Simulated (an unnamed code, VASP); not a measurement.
# SnF2 (1T-SnF2 monolayer): VASP beside the unnamed code

Wanted: the spread between two codes on one cell, functional and k mesh. Of the first pair: The structure shown is the start of the unnamed-code relaxation below; VASP solves that cell, so the two are compared at the walk's first step.

Calculated with the unnamed code; plane waves, with VASP 6.6.1 beside it; PBE with D3(BJ).

### Step 1. The starting structure

The cell holds 3 atoms: 2 F and 1 Sn. Cell: a = 2.659 Å, b = 2.659 Å, c = 35.575 Å, α = 90.0°, β = 90.0°, γ = 120.0°. Vacuum lies along c.

### Step 2. The unnamed code: relaxation, PBE with D3(BJ)

The unnamed code runs on its default PAW (the set named soft_2) files.

The two programs are compared at the cell with which this relaxation starts, whose forces are those of its first step.

input.yaml

```yaml
crystal:
  lattice:
    - [2.658653, 0.0, 0.0]
    - [-1.3293265, 2.3024610378, 0.0]
    - [0.0, 0.0, 35.5749637281]
  atoms:
    - { symbol: F, position: [0.6666666667, 0.3333333333, 0.4680257759] }
    - { symbol: Sn, position: [0.0, 0.0, 0.5] }
    - { symbol: F, position: [0.3333333333, 0.6666666667, 0.5319742241] }
  periodic: [true, true, false]
kpoints:
  mp_grid: { grid: [12, 12, 1] }
hamiltonian:
  xc: pbe
  dispersion: d3bj
scf:
  occupations: { method: fermi_dirac, width: 0.05 }
  convergence: { dr2_threshold: 1.0e-09 }
relax:
  f_tol: 0.004
  max_steps: 90
  cell: {}
output:
  write_potential: true
  write_density: true
  volumetric_format: npy
```

Started as:

```sh
dft run input.yaml --threads 2 --pin off --max-ram 3072MiB --backend cpu --events-out ev --progress --plain --runs-dir out
```

Numbers of over 12 decimals in the logs are rounded to 6 here.

Output:

```text
Warning: relax.cell: scf.convergence.dr2_threshold = 1e-9 eV is looser than the 1.99104382752e-10 eV advised for a relaxation that steers and ends on the stress (1e-10 eV for each atom of the cell: 3, times the square of relax.cell.stress_2d_tol = 0.05 N/m over 12.3 Å (the atoms' height at the walk's start and 5 Å past either face), 4.073e-2 GPa, over a crystal's default 0.05). What an SCF threshold leaves in a stress goes as its square root, and in the free energy as the threshold itself, and one threshold admits the most on a small cell: [figures from the program's tests cut] Set scf.convergence.dr2_threshold to 1.99104382752e-10 eV or tighter. [rest of the remark cut]
Engine: dft, x86_64-unknown-linux-gnu
Pseudopotentials: kind: paw
Pseudopotential: F, paw, valence charge 7, recommended cutoff 420 eV (normal), F.paw
Pseudopotential: Sn, paw, valence charge 14, recommended cutoff 420 eV (normal), Sn.paw
Functional definition: PBE
  parameter kappa = 0.804
  parameter beta = 0.066725
  exchange = pbe_x(kappa = kappa, mu = beta*pi^2/3)
  correlation = pbe_c(beta = beta)
Crystal: 3 atoms, lattice volume = 217.770 Å³
Basis set: ecut = 420 eV, 4349 PW (Γ), exchange–correlation on 36×36×480 points (8 copies of the dense FFT grid, shifted against one another)
Bands: 18, of which v1, the nominal top of the filled ones, is band 14 counted from 1 (13 counted from 0)
Symmetry: 12 space group operations
Space group: P-3m1 (ITA 164), of the structure as read, at distance tolerance 6.0e-5 Å
k-points: 19 of 144
Non-local potential: F, projectors of the file, l = 0: 2, l = 1: 2, l = 2: 1
Non-local potential: Sn, projectors of the file, l = 0: 2, l = 1: 2, l = 2: 2, l = 3: 2
PAW form: soft (Blöchl's): semilocal exchange-correlation on the pseudo side does not see the compensation charge
PAW one-centre angular grid: F, 110 points (default); XC on 64 Gauss nodes
PAW one-centre angular grid: Sn, 590 points (default); XC on 64 Gauss nodes
Initial density: superposition of atomic densities (neutral atoms: chi_scale 0, normalization atom), corrected by the library's trained network
Initial wavefunctions: pseudopotential atomic-orbital guess
Functional: x = pbe(κ = 0.804, μ = 0.219515), c = pbe(β = 0.066725)
SCF iter   1: F=—  HF=-7630.322786 eV  |F-HF|=—  |Δ(HF+E_count)|=         —  Δρ=7.62e-3  dr2=8.50e-1  ethr=1.77e-3  ⟨swp⟩=15.3  Hψ=8536  notcnv=0  defer=6
automatic band count: the SCF goes on with 22 bands, as 18 were too few: the levels above may hold too much charge
preconditioner: auto → LDOS  [insulator: Δε(μ)=0.132 eV  Ē_g=22.632 eV  σ=0.050 eV  W_gap=0.55  n_scr=20 (ndim 8)  ℏωp=13.3 eV  f_vac=0.853  D(μ)=0.89/eV (n_scr^D=8)  ε∞_Penn≈1.3  β→1.0]
SCF iter   2: F=—  HF=-7630.280977 eV  |F-HF|=—  |Δ(HF+E_count)|=   4.18e-2  Δρ=6.66e-3  dr2=6.62e-2  ethr=1.77e-3  ⟨swp⟩=5.9  Hψ=1308  notcnv=0  defer=29
SCF iter   3: F=—  HF=-7630.263902 eV  |F-HF|=—  |Δ(HF+E_count)|=   1.71e-2  Δρ=2.00e-3  dr2=1.64e-2  ethr=2.37e-4  ⟨swp⟩=7.2  Hψ=2014  notcnv=0  defer=42
SCF iter   4: F=—  HF=-7630.258360 eV  |F-HF|=—  |Δ(HF+E_count)|=   5.54e-3  Δρ=3.47e-4  dr2=1.97e-3  ethr=5.84e-5  ⟨swp⟩=6.5  Hψ=1183  notcnv=0  defer=41
SCF iter   5: F=—  HF=-7630.258298 eV  |F-HF|=—  |Δ(HF+E_count)|=   6.16e-5  Δρ=1.05e-4  dr2=3.76e-4  ethr=7.05e-6  ⟨swp⟩=4.2  Hψ=760  notcnv=0  defer=41
SCF iter   6: F=—  HF=-7630.258389 eV  |F-HF|=—  |Δ(HF+E_count)|=   9.07e-5  Δρ=7.52e-5  dr2=2.09e-5  ethr=1.34e-6  ⟨swp⟩=3.8  Hψ=1001  notcnv=0  defer=41
SCF iter   7: F=—  HF=-7630.258294 eV  |F-HF|=—  |Δ(HF+E_count)|=   9.51e-5  Δρ=2.47e-5  dr2=1.29e-6  ethr=7.46e-8  ⟨swp⟩=3.4  Hψ=907  notcnv=0  defer=41
SCF iter   8: F=—  HF=-7630.258329 eV  |F-HF|=—  |Δ(HF+E_count)|=   3.48e-5  Δρ=5.46e-6  dr2=5.92e-7  ethr=4.59e-9  ⟨swp⟩=3.7  Hψ=1081  notcnv=0  defer=41
SCF iter   9: F=—  HF=-7630.258330 eV  |F-HF|=—  |Δ(HF+E_count)|=   9.39e-7  Δρ=1.17e-6  dr2=3.71e-8  ethr=2.11e-9  ⟨swp⟩=2.9  Hψ=605  notcnv=0  defer=41
SCF iter  10: F=-7630.258330 eV  HF=-7630.258330 eV  |F-HF|=1.26e-9  |Δ(HF+E_count)|=   2.14e-7  Δρ=5.81e-7  dr2=4.01e-10  ethr=3.57e-12  ⟨swp⟩=13.7  Hψ=4009  notcnv=0
SCF 1 converged in 10 iterations: F = -7630.258330 eV  dr2 = 4.01e-10
  greatest PAW one-centre occupation: 0.999 electrons in one spin orbital (limit 2), on the Sn atom at site 1 (counted from 0), in its partial waves of l = 2
[...]
SCF iter   6: F=—  HF=-7641.860449 eV  |F-HF|=—  |Δ(HF+E_count)|=   2.87e-5  Δρ=1.32e-6  dr2=2.28e-9  ethr=1.92e-10  ⟨swp⟩=2.9  Hψ=765  notcnv=0
SCF iter   7: F=-7641.860449 eV  HF=-7641.860449 eV  |F-HF|=7.46e-11  |Δ(HF+E_count)|=   2.91e-9  Δρ=1.89e-7  dr2=1.64e-10  ethr=3.57e-12  ⟨swp⟩=10.4  Hψ=2524  notcnv=0
SCF 24 converged in 7 iterations: F = -7641.860449 eV  dr2 = 1.64e-10
relax step  24: F+E_penalty+E_count = -7641.86044851 eV  Δ(F+E_penalty+E_count) = +1.088e-3 eV  max|allowed force component| = 4.122e-4 eV/Å  Δτ_max = 0.0233 Å  P = -0.026 N/m  Ω = 465.836 Å³  energy of the carried Pulay correction = -6.132e-3 eV  fix = [c, alpha, beta]  reactions: c -0.000 N/m  (7 SCF iters, accepted)
iter 1 solved again at ethr=1.34e-7 eV; its pass at ethr=3.10e-3 eV (dr2=3.77e-5 eV) is discarded
SCF iter   1: F=—  HF=-7641.866819 eV  |F-HF|=—  |Δ(HF+E_count)|=         —  Δρ=1.29e-4  dr2=1.15e-5  ethr=1.34e-7  ⟨swp⟩=5.1  Hψ=4409  notcnv=0
preconditioner: auto → Resta (q_TF=auto, 1.708 Å⁻¹)  ε∞=1.2  [insulator: Δε(μ)=2.415 eV  Ē_g=18.992 eV  σ=0.050 eV  W_gap=1.00  n_scr=18 (ndim 8)  ℏωp=9.1 eV  f_vac=0.860  D(μ)=0.00/eV (n_scr^D=0)  ε∞_Penn≈1.2  vacuum switching on, ρ_ref=2.6e-2 e/Å³]
SCF iter   2: F=—  HF=-7641.866958 eV  |F-HF|=—  |Δ(HF+E_count)|=   1.38e-4  Δρ=5.76e-5  dr2=5.66e-6  ethr=4.11e-8  ⟨swp⟩=2.2  Hψ=698  notcnv=0
SCF iter   3: F=—  HF=-7641.867049 eV  |F-HF|=—  |Δ(HF+E_count)|=   9.14e-5  Δρ=3.49e-5  dr2=1.22e-6  ethr=2.02e-8  ⟨swp⟩=3.2  Hψ=677  notcnv=0
SCF iter   4: F=—  HF=-7641.867132 eV  |F-HF|=—  |Δ(HF+E_count)|=   8.31e-5  Δρ=2.53e-6  dr2=9.20e-9  ethr=4.34e-9  ⟨swp⟩=2.7  Hψ=764  notcnv=0
iter 5 met the thresholds in force, and the SCF goes on: an eigenvalue changes by 6.72 meV, over its tolerance of 1.06 meV (output.eigenvalues, Limitations)
SCF iter   5: F=-7641.867133 eV  HF=-7641.867133 eV  |F-HF|=3.09e-8  |Δ(HF+E_count)|=   1.19e-6  Δρ=2.58e-7  dr2=1.44e-10  ethr=3.57e-12  ⟨swp⟩=20.7  Hψ=3879  notcnv=0
SCF iter   6: F=-7641.867133 eV  HF=-7641.867133 eV  |F-HF|=1.88e-9  |Δ(HF+E_count)|=   2.90e-8  Δρ=7.25e-8  dr2=7.53e-12  ethr=1.00e-12  ⟨swp⟩=8.4  Hψ=2382  notcnv=0
SCF 25 converged in 6 iterations: F = -7641.867133 eV  dr2 = 7.53e-12
relax step  25: F+E_penalty+E_count = -7641.86713338 eV  Δ(F+E_penalty+E_count) = -6.685e-3 eV  max|allowed force component| = 7.389e-4 eV/Å  Δτ_max = 0.0000 Å  P = +0.016 N/m  Ω = 465.836 Å³  fix = [c, alpha, beta]  reactions: c +0.000 N/m  stress off target by 1.64e-2 N/m on what of the cell is left free  SCF on the basis re-selected at this cell (its energy is not comparable with the rows above)  (6 SCF iters)
basis re-selected at this cell: Δ(F+E_penalty+E_count) = -6.685e-3 eV, ΔP = +0.043 N/m vs the last step (what re-selecting the basis moved, of the pressure what is left beyond the Pulay correction that the steps carried, after the strain that the cell walked since its last selection, with what the two solves' SCF thresholds leave and, on support functions, any second-order correction that the steps lacked; it is no m [...]
WARN: The output density's exchange-correlation potential varies sharply where the density is thin. Do not read a vacuum level from v_tot or v_xc, or from such a field of the output density. On a cell that repeats whose density bears no net charge and no dipole along the vacuum's axis use v_es (v_loc + v_h of the components); under efield.dipole_correction with no amplitude use v_es + v_field, which holds any externa [...]
SCF converged after 6 iterations
an eigenvalue changed by more than its tolerance at an iteration that met the thresholds in force, so the SCF went on 1 time: the last check found none over its tolerance
Free energy (F): -7641.867133 eV
Harris-Foulkes:  -7641.867133 eV  (|F-HF|=1.88e-9)
Internal energy: -7641.867133 eV  (E = F + TS)
E sigma→0 (E₀):  -7641.867133 eV
Fermi energy:    -4.893307 eV
--- Per-component energies (eV) ---
  E_band       = -512.672945
  E_kinetic    = 595.430556
  E_local      = -45167.793947  (includes V_loc(G=0)·N_el)
  E_nonlocal   = 113.170530
  E_hartree    = 22361.923703
  E_xc         = -543.163354
  E_vxc        = -300.949043  (∫ρ·V_xc dr)
  E_paw        = -4530.485627  (= ΣΔE_a)
  E_vpaw       = -476.382548  (= ΣTr[D̂ρ^β])
  E_aug_tail   = 0.004076  (compensation charges beyond the density's cutoff)
  E_ewald      = 19529.258425
  E_disp       = -0.211495  (pairwise vdW)
  E_smearing   = -0.000000  (= −TS)
  E_closure    = 0.000000  (closes the sum)
  Σ components = -7641.867133   (vs F -7641.867133, Δ=0.00e0)
--- Forces (eV/Å), atoms counted from 1 ---
  atom   1  F     -0.00000000     0.00000000     0.00073892
  atom   2  Sn     0.00000000     0.00000000     0.00000000
  atom   3  F      0.00000000    -0.00000000    -0.00073892
  max |Σ_I F_I| component: 1.08e-19 eV/Å
--- 2D stress c σ (N/m, compression-positive) ---
        0.016444      -0.000000      -0.000000
       -0.000000       0.016444       0.000000
       -0.000000       0.000000       0.000000
  P = ½ c Tr σ = 0.0164 N/m
--- Band table (eV; the first three rows and the last of 19) ---
  k-point 0: bands = [... 10 lower, -9.6328, -9.6328, -9.0986, -8.1889, -3.7176, -0.3747 (-0.3750°), -0.0671 (-0.0777°), 0.2249, ... 4 higher]
  k-point 1: bands = [... 10 lower, -9.5290, -9.5059, -9.0637, -8.0448, -3.6182, -0.3914 (-0.3915°), 0.0233 (0.0130°), 0.1182 (0.0910°?), ... 4 higher]
  k-point 2: bands = [... 10 lower, -9.4661, -9.4033, -9.0094, -7.6787, -3.3470, -0.7149 (-0.7149°), 0.1636 (0.1622°), 0.2931 (0.2837°), ... 4 higher]
  k-point 18: bands = [... 10 lower, -9.8182, -8.9976, -8.9976, -6.1319, -1.6719, -0.9008, -0.9008, 2.9639 (2.9639°), ... 4 higher]
  ° read free of the cell's end (the report's vacuum.weakly_bound_levels)
  °? not known for the slab's own: over its row's bound_up_to_ev there, or no deeper under its free states than its continued_xc_part_ev in size
--- Relaxed structure (21 steps of the walk, 21 accepted, 4 SCFs on fresh bases) ---
  F+E_penalty+E_count = -7641.86713338 eV   max|allowed force component| = 7.389e-4 eV/Å   (the final SCF, on the basis selected at the relaxed cell)
  cell:  # Å, volume = 465.8358 Å³
    - [3.888471, 0.0, 0]
    - [-1.944236, 3.367515, 0]
    - [0, 0, 35.5749637281]
  atoms:
    - { symbol: F, position: [0.666667, 0.333333, 0.472761] }
    - { symbol: Sn, position: [0, 0, 0.5] }
    - { symbol: F, position: [0.333333, 0.666667, 0.527239] }
```

Wall time 3.9 min (2 threads of AMD EPYC (Zen 3), shared host); peak memory 0.72 GiB.

### Step 3. VASP: single point, PBE with D3(BJ), start cell, pair 1

The same cell, functional, mesh and smearing now go to VASP, with its own data sets.

Lines of VASP's logs that name or quote its potential files are left out.

INCAR

```
SYSTEM = SnF2
PREC = Accurate
ENCUT = 520
EDIFF = 1E-06
NELM = 120
ISMEAR = -1
SIGMA = 0.05
LREAL = .FALSE.
ALGO = Normal
GGA = PE
IVDW = 12
NBANDS = 20
LORBIT = 11
LWAVE = .FALSE.
LCHARG = .FALSE.
ISIF = 2
LDIPOL = .TRUE.
IDIPOL = 3
DIPOL = 0.5 0.5 0.5
LVHAR = .TRUE.
LASPH = .TRUE.
GGA_COMPAT = .FALSE.
EFERMI = MIDGAP
NELMDL = -8
```

POSCAR

```
SnF2
1.0
    2.6586530000      0.0000000000      0.0000000000
   -1.3293260000      2.3024610000      0.0000000000
    0.0000000000      0.0000000000     35.5749640000
F Sn
2 1
Direct
    0.6666664159      0.3333333333      0.4680257723
    0.3333332080      0.6666666667      0.5319742277
    0.0000000000      0.0000000000      0.5000000000
```

KPOINTS

```
Automatic mesh
0
Gamma
12 12 1
0 0 0
```

PAW data sets: F and Sn_d (PBE family, release 64).

Started as:

```sh
mpirun -np 1 vasp_std
```

Output:

```text
[banner, memory and clock lines left out]
running    1 mpi-ranks, on    1 nodes
 distrk:  each k-point on    1 cores,    1 groups
 distr:  one band on    1 cores,    1 groups

 POSCAR found type information on POSCAR F Sn
 POSCAR found :  2 types and       3 ions
 LDA part: xc-table for (Slater+PW92), standard interpolation
 POSCAR, INCAR and KPOINTS ok, starting setup
 FFT: planning ... GRIDC
 FFT: planning ... GRID_SOFT
 FFT: planning ... GRID
 WAVECAR not read
 entering main loop
       N       E                     dE             d eps       ncg     rms          rms(c)
DAV:   1     0.297724955466E+03    0.29772E+03   -0.13679E+04   920   0.122E+03
DAV:   2     0.315260428836E+02   -0.26620E+03   -0.25141E+03  1008   0.314E+02
DAV:   3    -0.266004299638E+01   -0.34186E+02   -0.33171E+02   960   0.137E+02
DAV:   4    -0.350542404793E+01   -0.84538E+00   -0.84427E+00  1032   0.242E+01
DAV:   5    -0.352528802572E+01   -0.19864E-01   -0.19860E-01  1004   0.379E+00
DAV:   6    -0.352613770128E+01   -0.84968E-03   -0.84967E-03  1012   0.742E-01
DAV:   7    -0.352618855704E+01   -0.50856E-04   -0.50856E-04  1128   0.160E-01
DAV:   8    -0.352618962773E+01   -0.10707E-05   -0.10708E-05   948   0.168E-02    0.114E+01
DAV:   9    -0.177648278201E+01    0.17497E+01   -0.63938E+00  1104   0.327E+01    0.558E+00
DAV:  10    -0.172319692033E+01    0.53286E-01   -0.47936E-01   920   0.568E+00    0.224E+00
DAV:  11    -0.170732015082E+01    0.15877E-01   -0.54121E-02  1132   0.357E+00    0.550E-01
DAV:  12    -0.170623643658E+01    0.10837E-02   -0.90265E-03  1172   0.143E+00    0.864E-02
DAV:  13    -0.170614687362E+01    0.89563E-04   -0.78251E-04  1072   0.422E-01    0.402E-02
DAV:  14    -0.170618056986E+01   -0.33696E-04   -0.18786E-04   996   0.122E-01    0.159E-02
DAV:  15    -0.170619309105E+01   -0.12521E-04   -0.45764E-05   972   0.681E-02    0.103E-02
DAV:  16    -0.170620192579E+01   -0.88347E-05   -0.25171E-05   948   0.317E-02    0.574E-03
DAV:  17    -0.170621887997E+01   -0.16954E-04   -0.93015E-06   788   0.159E-02    0.446E-03
DAV:  18    -0.170624793393E+01   -0.29054E-04   -0.63715E-06   712   0.137E-02    0.137E-03
DAV:  19    -0.170626582514E+01   -0.17891E-04   -0.35248E-06   724   0.475E-03    0.939E-04
DAV:  20    -0.170628032107E+01   -0.14496E-04   -0.45174E-06   668   0.414E-03    0.560E-04
DAV:  21    -0.170628458372E+01   -0.42626E-05   -0.91622E-07   740   0.277E-03    0.205E-04
DAV:  22    -0.170628702975E+01   -0.24460E-05   -0.72495E-07   676   0.124E-03    0.175E-04
DAV:  23    -0.170628832700E+01   -0.12972E-05   -0.25192E-07   680   0.990E-04    0.106E-04
DAV:  24    -0.170628867856E+01   -0.35156E-06   -0.89893E-08   672   0.987E-04
   1 F= -.21665648E+01 E0= -.21627826E+01  d E =-.756440E-02
```

(Part 1 of 2 ends here.)

[Lines on the potential files, build, host, timing and source positions are cut from VASP's logs without a mark.]

[Logs are printed without paths, hosts, clocks, repeated set-up lines and the standing remarks that a program may print on its own settings, such as how far it seeks lower states.]

[Hosts, paths, dates, database ids (printed as entryN), source tags and the programs' standing remarks are cut or masked in the printed files.]

[VASP runs that did not converge can be left out without a line of their own.]
